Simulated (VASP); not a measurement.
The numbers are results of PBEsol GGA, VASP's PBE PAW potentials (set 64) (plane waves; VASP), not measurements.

Input for VASP

POSCAR:
```
Yb
1
    0.0000000000     7.9213282386     7.9213282386
    7.9213282386     0.0000000000     7.9213282386
    7.9213282386     7.9213282386     0.0000000000
Yb
27
Direct
  0.0000000000   0.0000000000   0.0000000000
  0.0000000000   0.0000000000   0.3333333333
  0.0000000000   0.0000000000   0.6666666667
  0.0000000000   0.3333333333   0.0000000000
  0.0000000000   0.3333333333   0.3333333333
  0.0000000000   0.3333333333   0.6666666667
  0.0000000000   0.6666666667   0.0000000000
  0.0000000000   0.6666666667   0.3333333333
  0.0000000000   0.6666666667   0.6666666667
  0.3333333333   0.0000000000   0.0000000000
  0.3333333333   0.0000000000   0.3333333333
  0.3333333333   0.0000000000   0.6666666667
  0.3333333333   0.3333333333   0.0000000000
  0.3333333333   0.3333333333   0.3333333333
  0.3333333333   0.3333333333   0.6666666667
  0.3333333333   0.6666666667   0.0000000000
  0.3333333333   0.6666666667   0.3333333333
  0.3333333333   0.6666666667   0.6666666667
  0.6666666667   0.0000000000   0.0000000000
  0.6666666667   0.0000000000   0.3333333333
  0.6666666667   0.0000000000   0.6666666667
  0.6666666667   0.3333333333   0.0000000000
  0.6666666667   0.3333333333   0.3333333333
  0.6666666667   0.3333333333   0.6666666667
  0.6666666667   0.6666666667   0.0000000000
  0.6666666667   0.6666666667   0.3333333333
  0.6666666667   0.6666666667   0.6666666667
```

### INCAR
```
SYSTEM = Yb
PREC = Accurate
ENCUT = 400
EDIFF = 1E-7
NELM = 100
ALGO = Normal
LREAL = .FALSE.
LASPH = .TRUE.
ISMEAR = 0
SIGMA = 0.05
GGA = PS
LMAXMIX = 6
LWAVE = .FALSE.
LCHARG = .FALSE.
IBRION = 6
NFREE = 2
POTIM = 0.015
NSW = 1
ISIF = 2
LPHON_DISPERSION = .TRUE.
```

File KPOINTS:
```
Automatic mesh
0
Gamma
3 3 3
0 0 0
```

**QPOINTS**
```
k-points along high-symmetry lines
13
Line-mode
Cartesian
  0.000000   0.000000   0.000000 ! GAMMA
  0.000000   0.189362   0.000000 ! X

  0.000000   0.189362   0.000000 ! X
  0.047341   0.189362   0.047341 ! U

  0.142022   0.142022   0.000000 ! K
  0.000000   0.000000   0.000000 ! GAMMA

  0.000000   0.000000   0.000000 ! GAMMA
  0.094681   0.094681   0.094681 ! L

  0.094681   0.094681   0.094681 ! L
  0.094681   0.189362   0.000000 ! W

  0.094681   0.189362   0.000000 ! W
  0.000000   0.189362   0.000000 ! X
```

POTCAR, in this order: Yb_2 (PBE.64 set). Program: vasp_std.

What VASP printed:

### OSZICAR
```
       N       E                     dE             d eps       ncg     rms          rms(c)
DAV:   1     0.101368226455E+04    0.10137E+04   -0.84095E+04  1056   0.126E+03
DAV:   2     0.501132329003E+02   -0.96357E+03   -0.92739E+03  1032   0.348E+02
DAV:   3    -0.398925992128E+02   -0.90006E+02   -0.85539E+02  1264   0.589E+01
DAV:   4    -0.465020592500E+02   -0.66095E+01   -0.63198E+01  1248   0.121E+01
DAV:   5    -0.467782586892E+02   -0.27620E+00   -0.27000E+00  1248   0.232E+00    0.435E+01
DAV:   6    -0.470172856197E+02   -0.23903E+00   -0.92056E-02  1224   0.597E-01    0.261E+01
DAV:   7    -0.471587732472E+02   -0.14149E+00   -0.51008E-02  1232   0.719E-01    0.185E-01
DAV:   8    -0.471586093301E+02    0.16392E-03   -0.23034E-03  1264   0.116E-01    0.904E-02
DAV:   9    -0.471585393939E+02    0.69936E-04   -0.39152E-04  1440   0.626E-02    0.665E-02
DAV:  10    -0.471585330857E+02    0.63082E-05   -0.22938E-05  1208   0.949E-03    0.578E-02
DAV:  11    -0.471585331825E+02   -0.96741E-07   -0.26254E-06  1328   0.370E-03    0.402E-03
DAV:  12    -0.471585335446E+02   -0.36212E-06   -0.10568E-07   784   0.710E-04    0.966E-04
DAV:  13    -0.471585338208E+02   -0.27623E-06   -0.11033E-08   712   0.265E-04    0.380E-04
DAV:  14    -0.471585338297E+02   -0.89240E-08   -0.25249E-09   696   0.128E-04
   1 F= -.47158534E+02 E0= -.47158483E+02  d E =-.101583E-03
 Found     1 degrees of freedom:
       N       E                     dE             d eps       ncg     rms          rms(c)
DAV:   1    -0.471575152309E+02    0.10186E-02   -0.40234E-01  1620   0.149E+00    0.643E-02
DAV:   2    -0.471582485499E+02   -0.73332E-03   -0.78666E-03  1656   0.237E-01    0.302E-02
DAV:   3    -0.471582566189E+02   -0.80690E-05   -0.23413E-04  1904   0.454E-02    0.981E-03
DAV:   4    -0.471582572786E+02   -0.65970E-06   -0.12796E-05  1848   0.882E-03    0.624E-03
DAV:   5    -0.471582570247E+02    0.25384E-06   -0.28118E-06  1792   0.475E-03    0.157E-03
DAV:   6    -0.471582570308E+02   -0.60700E-08   -0.23837E-07  1312   0.130E-03
   2 F= -.47158257E+02 E0= -.47158206E+02  d E =-.101766E-03
       N       E                     dE             d eps       ncg     rms          rms(c)
DAV:   1    -0.471556450581E+02    0.26120E-02   -0.14319E+00  1552   0.303E+00    0.128E-01
DAV:   2    -0.471582240423E+02   -0.25790E-02   -0.28028E-02  1637   0.447E-01    0.581E-02
DAV:   3    -0.471582553002E+02   -0.31258E-04   -0.88213E-04  1912   0.879E-02    0.183E-02
DAV:   4    -0.471582577921E+02   -0.24920E-05   -0.48214E-05  1824   0.174E-02    0.115E-02
DAV:   5    -0.471582570738E+02    0.71832E-06   -0.10081E-05  1808   0.905E-03    0.307E-03
DAV:   6    -0.471582570575E+02    0.16362E-07   -0.97963E-07  1808   0.269E-03
   3 F= -.47158257E+02 E0= -.47158206E+02  d E =-.101766E-03
```

### OUTCAR
```
------------------------ aborting loop because EDIFF is reached ----------------------------------------
  FORCE on cell =-STRESS in cart. coord.  units (eV):
  Direction    XX          YY          ZZ          XY          YZ          ZX
  --------------------------------------------------------------------------------------
  Total        1.0397223      1.0400142      1.0400142      0.0000000     -0.0000000     -0.0000000
  in kB        1.6757296      1.6762000      1.6762000      0.0000000     -0.0000000     -0.0000000
  external PRESSURE =       1.6760432 kB  Pullay stress =       0.0000000 kB
  volume of cell :      994.09
      direct lattice vectors                 reciprocal lattice vectors
     0.000000000  7.921328239  7.921328239    -0.063120727  0.063120727  0.063120727
     7.921328239  0.000000000  7.921328239     0.063120727 -0.063120727  0.063120727
     7.921328239  7.921328239  0.000000000     0.063120727  0.063120727 -0.063120727
 POSITION                                       TOTAL-FORCE (eV/Angst)
 -----------------------------------------------------------------------------------
     -0.01500      0.00000      0.00000         0.037218      0.000000     -0.000000
      2.64044      2.64044      0.00000        -0.004790     -0.004317     -0.000000
      5.28089      5.28089      0.00000        -0.004924     -0.004494     -0.000000
      2.64044      0.00000      2.64044        -0.004790      0.000000     -0.004317
      5.28089      2.64044      2.64044        -0.000169      0.000242      0.000242
      7.92133      5.28089      2.64044        -0.000111      0.000008     -0.000008
      5.28089      0.00000      5.28089        -0.004924      0.000000     -0.004494
      7.92133      2.64044      5.28089        -0.000111     -0.000008      0.000008
     10.56177      5.28089      5.28089        -0.000156      0.000235      0.000235
      0.00000      2.64044      2.64044        -0.000111     -0.000008     -0.000008
      2.64044      5.28089      2.64044        -0.000156      0.000235     -0.000235
      5.28089      7.92133      2.64044        -0.004924      0.000000      0.004494
      2.64044      2.64044      5.28089        -0.000156     -0.000235      0.000235
      5.28089      5.28089      5.28089        -0.000169     -0.000242     -0.000242
      7.92133      7.92133      5.28089        -0.000133      0.000000     -0.000036
      5.28089      2.64044      7.92133        -0.004924      0.004494     -0.000000
      7.92133      5.28089      7.92133        -0.000133     -0.000036     -0.000000
     10.56177      7.92133      7.92133         0.002018      0.000000     -0.000000
      0.00000      5.28089      5.28089        -0.000111      0.000008      0.000008
      2.64044      7.92133      5.28089        -0.004790      0.000000      0.004317
      5.28089     10.56177      5.28089        -0.000169      0.000242     -0.000242
      2.64044      5.28089      7.92133        -0.004790      0.004317     -0.000000
      5.28089      7.92133      7.92133         0.001895      0.000000     -0.000000
      7.92133     10.56177      7.92133        -0.000133      0.000036     -0.000000
      5.28089      5.28089     10.56177        -0.000169     -0.000242      0.000242
      7.92133      7.92133     10.56177        -0.000133      0.000000      0.000036
     10.56177     10.56177     10.56177        -0.000156     -0.000235     -0.000235
 -----------------------------------------------------------------------------------
    total drift:                                0.000278      0.000000      0.000000
  FREE ENERGIE OF THE ION-ELECTRON SYSTEM (eV)
  ---------------------------------------------------
  free  energy   TOTEN  =       -47.1582570575 eV

  energy  without entropy=      -47.1581552918  energy(sigma->0) =      -47.15820617
```
(Selected blocks of OUTCAR.)

The 4f electrons are frozen in the core of the potential, which treats Yb as divalent with a filled 4f shell, so the 4f levels are missing.

The cell is a supercell, built from Yb (fcc).
